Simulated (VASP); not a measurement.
These are PBE GGA with D4 dispersion, VASP's PBE PAW potentials (set 64) (plane waves; VASP) values and carry that method's errors.

A VASP calculation is set up with these files.

KPOINTS:
```
Automatic
0
gamma
  7 7 7
0 0 0
```

**POSCAR**
```
SrTe
6.6982930
  0.0000000000   0.5000000072   0.5000000072
  0.5000000072   0.0000000000   0.5000000072
  0.5000000072   0.5000000072   0.0000000000
Sr Te
1 1
Cartesian
  0.0000000000   0.0000000000   0.0000000000
  0.5000000072   0.5000000072   0.5000000072
```

**INCAR**
```
# general
SYSTEM   =  SrTe
PREC     =  Accurate
ENCUT    =  520   # plane-wave cut-off (eV)
LREAL    =  .False.
LASPH    =  .True.

# electronic loop
EDIFF    =  1E-7
NELM     =  100   # most electronic steps
ALGO     =  Normal
LMAXMIX  =  4

# smearing
ISMEAR   =  0   # Gaussian
SIGMA    =  0.05   # width (eV)

# functional
GGA      =  PE
IVDW     =  13   # D4

# ions
ISIF     =  2

# output
LWAVE    =  .False.
LCHARG   =  .False.
```

POTCAR, in this order: Sr_sv Te (PBE.64 set). Program: vasp_std.

Output of the run:

OUTCAR:
```
 ion  position               nearest neighbor table
   1  0.000  0.000  0.000-   2 3.35   2 3.35   2 3.35   2 3.35   2 3.35   2 3.35
   2  0.500  0.500  0.500-   1 3.35   1 3.35   1 3.35   1 3.35   1 3.35   1 3.35
  LATTYP: Found a face centered cubic cell.
 ALAT       =     6.6982930964
 Subroutine PRICEL returns:
 Original cell was already a primitive cell.
 Subroutine GETGRP returns: Found 48 space group operations
The static configuration has the point symmetry O_h .
The dynamic configuration has the point symmetry O_h .
 Subroutine INISYM returns: Found 48 space group operations
 Subroutine IBZKPT returns following result:
 Found     20 irreducible k-points:

 Following reciprocal coordinates:
            Coordinates               Weight
  0.000000  0.000000  0.000000      1.000000
  0.142857  0.000000  0.000000      8.000000
  0.285714  0.000000  0.000000      8.000000
  0.428571  0.000000  0.000000      8.000000
  0.142857  0.142857  0.000000      6.000000
  0.285714  0.142857  0.000000     24.000000
  0.428571  0.142857  0.000000     24.000000
 -0.428571  0.142857  0.000000     24.000000
 -0.285714  0.142857  0.000000     24.000000
 -0.142857  0.142857  0.000000     12.000000
  0.285714  0.285714  0.000000      6.000000
  0.428571  0.285714  0.000000     24.000000
 -0.428571  0.285714  0.000000     24.000000
 -0.285714  0.285714  0.000000     12.000000
  0.428571  0.428571  0.000000      6.000000
 -0.428571  0.428571  0.000000     12.000000
  0.428571  0.285714  0.142857     24.000000
 -0.428571  0.285714  0.142857     48.000000
 -0.428571  0.428571  0.142857     24.000000
 -0.285714  0.428571  0.142857     24.000000
   k-points           NKPTS =     20   k-points in BZ     NKDIM =     20   number of bands    NBANDS=     12
   number of dos      NEDOS =    301   number of ions     NIONS =      2
   total plane-waves  NPLWV =  46656
   dimension x,y,z NGX =    36 NGY =   36 NGZ =   36
...
```

### OSZICAR
```
       N       E                     dE             d eps       ncg     rms          rms(c)
DAV:   1     0.733043891492E+02    0.73304E+02   -0.68008E+03   480   0.115E+03
DAV:   2    -0.380116515501E+01   -0.77106E+02   -0.72475E+02   596   0.201E+02
DAV:   3    -0.819446958505E+01   -0.43933E+01   -0.43698E+01   704   0.451E+01
DAV:   4    -0.835856808315E+01   -0.16410E+00   -0.16395E+00   704   0.828E+00
DAV:   5    -0.836112955776E+01   -0.25615E-02   -0.25614E-02   692   0.985E-01    0.147E+01
DAV:   6    -0.826242242280E+01    0.98707E-01   -0.19979E-01   608   0.263E+00    0.888E+00
DAV:   7    -0.826774868710E+01   -0.53263E-02   -0.22670E-01   660   0.321E+00    0.943E-01
DAV:   8    -0.826707171378E+01    0.67697E-03   -0.27048E-02   600   0.830E-01    0.273E-01
DAV:   9    -0.826734326999E+01   -0.27156E-03   -0.90021E-04   624   0.238E-01    0.838E-02
DAV:  10    -0.826753757705E+01   -0.19431E-03   -0.15345E-04   584   0.869E-02    0.195E-02
DAV:  11    -0.826756396886E+01   -0.26392E-04   -0.28589E-05   608   0.363E-02    0.249E-02
DAV:  12    -0.826756458718E+01   -0.61832E-06   -0.20674E-06   668   0.827E-03    0.229E-03
DAV:  13    -0.826756463200E+01   -0.44819E-07   -0.26587E-07   592   0.300E-03
   1 F= -.88718107E+01 E0= -.88718107E+01  d E =-.380882E-19
```

File OUTCAR:
```
------------------------ aborting loop because EDIFF is reached ----------------------------------------
  Edisp (eV):   -0.60425
  FORCE on cell =-STRESS in cart. coord.  units (eV):
  Direction    XX          YY          ZZ          XY          YZ          ZX
  --------------------------------------------------------------------------------------
  Total      -0.46471    -0.46471    -0.46471     0.00000     0.00000     0.00000
  in kB      -9.90974    -9.90974    -9.90974     0.00000     0.00000     0.00000
  external pressure =       -9.91 kB  Pullay stress =        0.00 kB
  volume of cell :       75.13
      direct lattice vectors                 reciprocal lattice vectors
     0.000000000  3.349146548  3.349146548    -0.149291765  0.149291765  0.149291765
     3.349146548  0.000000000  3.349146548     0.149291765 -0.149291765  0.149291765
     3.349146548  3.349146548  0.000000000     0.149291765  0.149291765 -0.149291765
 POSITION                                       TOTAL-FORCE (eV/Angst)
 -----------------------------------------------------------------------------------
      0.00000      0.00000      0.00000         0.000000     -0.000000      0.000000
      3.34915      3.34915      3.34915        -0.000000      0.000000     -0.000000
 -----------------------------------------------------------------------------------
    total drift:                                0.000000      0.000000      0.000000
  FREE ENERGIE OF THE ION-ELECTRON SYSTEM (eV)
  ---------------------------------------------------
  free  energy   TOTEN  =        -8.8718106590 eV

  energy  without entropy=       -8.8718106590  energy(sigma->0) =       -8.87181066
```
(Selected blocks of OUTCAR.)

The compound is SrTe in the rock salt structure. This cell is one point of a volume scan, at 1.03 of the reference volume.
